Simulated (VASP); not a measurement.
# F-AlN-H chair bilayer, AA in VASP, part 3 of 3

How does F-AlN-H chair bilayer, AA behave as a surface?

VASP 6.6.1; PBE with D3(BJ); plane waves and PAW (H, N, Al, F).

So far. Step 3 (Going on with the relaxation): The run ended after 7 ionic steps, 0.005 eV below its first step, once forces and stress met EDIFFG = -0.02. Step 4 (Potential and states of the slab): The vacuum level lies 11.31 eV above the Fermi level at the upper face; the two faces differ by 9.13 eV, the step that the slab's dipole of 0.430 e·Å makes.

### 5. The slab in a field, field -0.1

A field across the slab, with the atoms held, gives the electronic response: the dipole changes linearly with the field, and the energy has a linear term from the slab's own dipole and a quadratic one from its polarisability.

The input, INCAR:

```
SYSTEM = AlHNF
PREC = Normal
ENCUT = 520
EDIFF = 1E-06
NELM = 120
ISMEAR = -1
SIGMA = 0.05
LREAL = .FALSE.
ALGO = Fast
GGA = PE
IVDW = 12
NBANDS = 24
LORBIT = 11
LWAVE = .FALSE.
LCHARG = .FALSE.
KPAR = 4
LASPH = .TRUE.
IDIPOL = 3
LDIPOL = .TRUE.
DIPOL = 0.5 0.5 0.493
EFIELD = -0.1
LVHAR = .TRUE.
```

The input, POSCAR:

```
AlHNF
1.0
    3.1378718443      0.0000000000      0.0000000000
   -1.5689359221      2.7174767310      0.0000000000
    0.0000000000      0.0000000000     27.3800000000
H N Al F
2 2 2 2
Direct
    0.6666666667      0.3333333333      0.3437157299
    0.6666666667      0.3333333333      0.5327160484
    0.6666666667      0.3333333333      0.3813677534
    0.6666666667      0.3333333333      0.5702260715
    0.3333333333      0.6666666667      0.4042157601
    0.3333333333      0.6666666667      0.5935241601
    0.3333333333      0.6666666667      0.4648008102
    0.3333333333      0.6666666667      0.6539186917
```

The input, KPOINTS:

```
Automatic mesh
0
Gamma
12 12 1
0 0 0
```

Potentials, in the order of the species: H, N, Al and F (PBE family, release 64).

Command:

```sh
$ mpirun -np 4 vasp_std
```

The program printed:

```text
[... set-up lines as in an earlier step ...]
 entering main loop
       N       E                     dE             d eps       ncg     rms          rms(c)
DAV:   1     0.266578878640E+03    0.26658E+03   -0.12982E+04   936   0.104E+03
DAV:   2    -0.181101474548E+02   -0.28469E+03   -0.26993E+03  1376   0.263E+02
DAV:   3    -0.536077055088E+02   -0.35498E+02   -0.35262E+02  1184   0.103E+02
DAV:   4    -0.543537526126E+02   -0.74605E+00   -0.74525E+00  1136   0.187E+01
DAV:   5    -0.543676907329E+02   -0.13938E-01   -0.13933E-01  1184   0.228E+00    0.145E+01
RMM:   6    -0.475064124121E+02    0.68613E+01   -0.18125E+01  1120   0.227E+01    0.523E+00
RMM:   7    -0.473123587165E+02    0.19405E+00   -0.22007E+00  1190   0.923E+00    0.374E+00
RMM:   8    -0.483251521984E+02   -0.10128E+01   -0.78570E-01  1207   0.384E+00    0.836E+00
RMM:   9    -0.473851096571E+02    0.94004E+00   -0.88716E-02  1194   0.168E+00    0.249E+00
RMM:  10    -0.471987608668E+02    0.18635E+00   -0.56430E-02  1187   0.118E+00    0.953E-01
RMM:  11    -0.472077439555E+02   -0.89831E-02   -0.19340E-02  1207   0.754E-01    0.966E-01
RMM:  12    -0.471878942153E+02    0.19850E-01   -0.10764E-02  1204   0.485E-01    0.123E-01
RMM:  13    -0.471892322861E+02   -0.13381E-02   -0.16957E-03  1236   0.254E-01    0.847E-02
RMM:  14    -0.471898178840E+02   -0.58560E-03   -0.69950E-04  1209   0.142E-01    0.126E-01
RMM:  15    -0.471899918421E+02   -0.17396E-03   -0.52431E-04  1224   0.924E-02    0.127E-01
RMM:  16    -0.471898024033E+02    0.18944E-03   -0.55229E-04  1219   0.803E-02    0.750E-02
RMM:  17    -0.471896613056E+02    0.14110E-03   -0.41632E-04  1217   0.763E-02    0.449E-02
RMM:  18    -0.471896943841E+02   -0.33078E-04   -0.17067E-04  1217   0.552E-02    0.103E-02
RMM:  19    -0.471897657101E+02   -0.71326E-04   -0.37830E-05  1199   0.275E-02    0.283E-02
RMM:  20    -0.471898059188E+02   -0.40209E-04   -0.19424E-05  1107   0.151E-02    0.246E-02
RMM:  21    -0.471898165875E+02   -0.10669E-04   -0.13195E-05  1134   0.120E-02    0.164E-02
RMM:  22    -0.471898164450E+02    0.14248E-06   -0.56021E-06  1004   0.855E-03
   1 F= -.47947393E+02 E0= -.47940474E+02  d E =-.138390E-01
```

The job ended after 29 s (4 MPI ranks of AMD EPYC 7R43, shared host; peak memory 1 GiB).

From OUTCAR (step 5):

```text
   NELECT =      32.0000    total number of electrons

 dipolmoment           0.000000      0.000000      0.372212 electrons x Angstroem

 E-fermi :  -3.2922

 k-point     1 :       0.0000    0.0000    0.0000
  band No.  band energies     occupation
    ...
     13      -3.6561      1.99862
     14      -3.6561      1.99862
     15      -3.5796      1.99364
     16      -3.3131      1.20572
     17      -3.3131      1.20556
     18      -1.8723      0.00000
     19      -0.9907      0.00000
     20       0.2120      0.00000
     21       0.3420      0.00000
     22       2.3343      0.00000
    ...

 Edisp (eV)   -0.75758

  Total       0.02376     0.02376    -0.08729     0.00000     0.00000    -0.00000
  in kB       0.16303     0.16303    -0.59902     0.00000     0.00000    -0.00000
  external pressure =       -0.09 kB  Pullay stress =        0.00 kB

 POSITION                                       TOTAL-FORCE (eV/Angst)
 -----------------------------------------------------------------------------------
      1.56894      0.90583      9.41094        -0.000000      0.000000      0.008160
      1.56894      0.90583     14.58577        -0.000000      0.000000     -0.000801
      1.56894      0.90583     10.44185         0.000000      0.000000      0.009911
      1.56894      0.90583     15.61279        -0.000000      0.000000      0.005050
     -0.00000      1.81165     11.06743         0.000000      0.000000     -0.007563
     -0.00000      1.81165     16.25069        -0.000000     -0.000000     -0.001463
     -0.00000      1.81165     12.72625        -0.000000      0.000000     -0.000393
     -0.00000      1.81165     17.90429        -0.000000      0.000000     -0.012900
 -----------------------------------------------------------------------------------
    total drift:                                0.000001     -0.000017      0.004085

  FREE ENERGIE OF THE ION-ELECTRON SYSTEM (eV)
  ---------------------------------------------------
  free  energy   TOTEN  =       -47.9473933262 eV

  energy  without entropy=      -47.9335543138  energy(sigma->0) =      -47.94047382

 vacuum level on the upper side and lower side of the slab         8.879        -1.708

[... 8 parts as in an earlier step ...]

[... 9 further parts left out ...]
```

This step gave:

```
electronic cycles       : 22
free energy (TOTEN)     : -47.95 eV
energy at zero smearing : -47.94 eV
Fermi energy            : -3.292 eV
dipole moment           : 0, 0, 0.3722 e·Å
```

Zero at the Fermi level. Table of planar average of the electrostatic potential by height:

| height (Å) | planar average of the electrostatic potential (eV) |
| --- | --- |
| 0 | 1.97 |
| 1 | 1.68 |
| 2 | 1.78 |
| 3 | 1.87 |
| 4 | 1.97 |
| 5 | 2.05 |
| 6 | 2.08 |
| 7 | 1.97 |
| 8 | 1.53 |
| 9 | -0.155 |
| 10 | -5.03 |
| 11 | -17.5 |
| 12 | -0.733 |
| 13 | -0.304 |
| 14 | 4.65 |
| 15 | 1.83 |
| 16 | -13.6 |
| 17 | 1.42 |
| 18 | 2.64 |
| 19 | 11.2 |
| 20 | 11.5 |
| 21 | 11.6 |
| 22 | 11.7 |
| 23 | 11.8 |
| 24 | 11.9 |
| 25 | 12.0 |
| 26 | 12.1 |
| 27 | 9.69 |

Energy at zero smearing: -47.94047 eV.

### 6. The slab in a field, field 0.1

INCAR: that of step 5 with these lines changed.

```diff
@@ -20,3 +20,3 @@
 DIPOL = 0.5 0.5 0.493
-EFIELD = -0.1
+EFIELD = 0.1
 LVHAR = .TRUE.
```

POSCAR is that of step 5.

KPOINTS is that of step 5.

Command:

```sh
$ mpirun -np 4 vasp_std
```

The program printed:

```text
[... set-up lines as in an earlier step ...]
 entering main loop
       N       E                     dE             d eps       ncg     rms          rms(c)
DAV:   1     0.266840288972E+03    0.26684E+03   -0.13037E+04   944   0.104E+03
DAV:   2    -0.185342263996E+02   -0.28537E+03   -0.27012E+03  1360   0.264E+02
DAV:   3    -0.539694300241E+02   -0.35435E+02   -0.35204E+02  1208   0.103E+02
DAV:   4    -0.547201545505E+02   -0.75072E+00   -0.75020E+00  1088   0.188E+01
DAV:   5    -0.547342794679E+02   -0.14125E-01   -0.14115E-01  1192   0.228E+00    0.145E+01
RMM:   6    -0.477532204821E+02    0.69811E+01   -0.18522E+01  1116   0.229E+01    0.522E+00
RMM:   7    -0.475173987216E+02    0.23582E+00   -0.23594E+00  1205   0.946E+00    0.376E+00
RMM:   8    -0.476036407860E+02   -0.86242E-01   -0.76640E-01  1215   0.387E+00    0.368E+00
RMM:   9    -0.472875228024E+02    0.31612E+00   -0.10540E-01  1193   0.177E+00    0.100E+00
RMM:  10    -0.472743199881E+02    0.13203E-01   -0.44719E-02  1215   0.114E+00    0.421E-01
RMM:  11    -0.472826600232E+02   -0.83400E-02   -0.30306E-02  1212   0.883E-01    0.302E-01
RMM:  12    -0.472755121755E+02    0.71478E-02   -0.26949E-03  1225   0.287E-01    0.154E-01
RMM:  13    -0.472749531967E+02    0.55898E-03   -0.21075E-03  1208   0.264E-01    0.625E-02
RMM:  14    -0.472752665087E+02   -0.31331E-03   -0.64330E-04  1221   0.137E-01    0.402E-02
RMM:  15    -0.472755245005E+02   -0.25799E-03   -0.35118E-04  1219   0.886E-02    0.360E-02
RMM:  16    -0.472757416465E+02   -0.21715E-03   -0.97544E-05  1225   0.531E-02    0.507E-02
RMM:  17    -0.472757945238E+02   -0.52877E-04   -0.64175E-05  1198   0.346E-02    0.813E-03
RMM:  18    -0.472758334553E+02   -0.38931E-04   -0.26900E-05  1187   0.238E-02    0.128E-02
RMM:  19    -0.472758446153E+02   -0.11160E-04   -0.17038E-05  1188   0.197E-02    0.275E-03
RMM:  20    -0.472758518886E+02   -0.72733E-05   -0.80023E-06  1102   0.116E-02    0.331E-03
RMM:  21    -0.472758513639E+02    0.52464E-06   -0.28617E-06   961   0.695E-03
   1 F= -.48033428E+02 E0= -.48026729E+02  d E =-.133990E-01
```

Run time: 27 s. Hardware: 4 MPI ranks; peak memory 1.1 GiB; 1.8 min of CPU time.

From OUTCAR (step 6):

```text
   NELECT =      32.0000    total number of electrons

 dipolmoment           0.000000      0.000000      0.484843 electrons x Angstroem

 E-fermi :  -3.1432

 k-point     1 :       0.0000    0.0000    0.0000
  band No.  band energies     occupation
    ...
     13      -3.5125      1.99876
     14      -3.5125      1.99876
     15      -3.3985      1.98794
     16      -3.1700      1.26119
     17      -3.1700      1.26104
     18      -1.3905      0.00000
     19       0.4445      0.00000
     20       2.4679      0.00000
     21       4.8232      0.00000
     22       5.3624      0.00000
    ...

 Edisp (eV)   -0.75758

  Total       0.05190     0.05190    -0.17674     0.00000     0.00000    -0.00000
  in kB       0.35614     0.35614    -1.21284     0.00000     0.00000    -0.00000
  external pressure =       -0.17 kB  Pullay stress =        0.00 kB

 POSITION                                       TOTAL-FORCE (eV/Angst)
 -----------------------------------------------------------------------------------
      1.56894      0.90583      9.41094         0.000000      0.000000      0.011863
      1.56894      0.90583     14.58577         0.000000      0.000000      0.003716
      1.56894      0.90583     10.44185        -0.000000      0.000000     -0.004162
      1.56894      0.90583     15.61279         0.000000     -0.000000      0.008504
     -0.00000      1.81165     11.06743         0.000000      0.000000      0.010354
     -0.00000      1.81165     16.25069         0.000000      0.000000     -0.008907
     -0.00000      1.81165     12.72625        -0.000000      0.000000     -0.010774
     -0.00000      1.81165     17.90429        -0.000000      0.000000     -0.010594
 -----------------------------------------------------------------------------------
    total drift:                                0.000001     -0.000017      0.001238

  FREE ENERGIE OF THE ION-ELECTRON SYSTEM (eV)
  ---------------------------------------------------
  free  energy   TOTEN  =       -48.0334282451 eV

  energy  without entropy=      -48.0200292010  energy(sigma->0) =      -48.02672872

 vacuum level on the upper side and lower side of the slab         7.304        -0.319

[... 8 parts as in an earlier step ...]

[... 9 further parts left out ...]
```

Numbers from this step:

```yaml
electronic_cycles: 21
free_energy_toten: -48.03 eV
energy_at_zero_smearing: -48.03 eV
fermi_energy: -3.143 eV
dipole_moment: 0, 0, 0.4848 e·Å
```

The planar average of the electrostatic potential oscillates, so the rows of the table below give means over windows of 1 Å about each position, cut where the curve ends. Its maxima inside the range that stand out by 2 % of the span (Å: eV): 12.2: -0.0425, 13.7: 5.10, 17.3: 4.33, 19.5: 11.2. Its minima: 10.9: -18.1, 12.7: -2.77, 16.1: -13.6, 17.8: 1.82.

Zero at the Fermi level. Table of planar average of the electrostatic potential by height; means over each step:

| height (Å) | planar average of the electrostatic potential (eV) |
| --- | --- |
| 0 | 2.83 |
| 1 | 2.73 |
| 2 | 2.63 |
| 3 | 2.53 |
| 4 | 2.43 |
| 5 | 2.32 |
| 6 | 2.18 |
| 7 | 1.95 |
| 8 | 1.42 |
| 9 | -0.343 |
| 10 | -5.96 |
| 11 | -15.7 |
| 12 | -2.74 |
| 13 | 0.439 |
| 14 | 4.35 |
| 15 | 0.107 |
| 16 | -11.4 |
| 17 | -0.220 |
| 18 | 4.06 |
| 19 | 10.8 |
| 20 | 11.1 |
| 21 | 11.0 |
| 22 | 10.9 |
| 23 | 10.8 |
| 24 | 10.7 |
| 25 | 10.6 |
| 26 | 10.5 |
| 27 | 8.72 |

Energy at zero smearing: -48.02673 eV.

### 7. Putting the energies together

This step: slab, PBE + D3(BJ); plane waves and PAW (VASP 6.6.1).

This step runs nothing: it gathers the runs above.

This step gave:

* polarisability per area of the slab or monolayer: 0.9510 Å

VASP counts both for electrons: a positive EFIELD is a field along -c, and a positive dipole, in electrons times A, points along -c. Field, by row:

| EFIELD (eV/Å) | dipole along z (e Å) | energy change (eV) |
| --- | --- | --- |
| -0.1 | 0.3722 | 0.04032 |
| 0 | 0.4295 | 0 |
| 0.1 | 0.4848 | -0.04593 |

The polarisability is the slope of the dipole against the field, as a volume for each unit of area.

### 8. What came out

| Property | Result |
| --- | --- |
| work function of the clean slab | 11.3 eV |
| polarisability per area of the slab or monolayer | 0.951 Å |

What this shows: The work function is 11.31 eV at the upper face and 2.18 eV at the lower. The atom that ends on top (F) moved inwards by 0.48 Å, counted from the mean of all atoms.

[Lines on the potential files, build, host, timing and source positions are cut from VASP's logs without a mark.]

[Logs are printed without paths, hosts, clocks, repeated set-up lines and the standing remarks that a program may print on its own settings, such as how far it seeks lower states.]

[Hosts, paths, dates, database ids (printed as entryN), source tags and the programs' standing remarks are cut or masked in the printed files.]

[Runs that stopped without an error message from VASP are left out.]

[In band tables of VASP the shares of atoms and orbitals are scaled to a sum of 1 inside the atoms' spheres.]
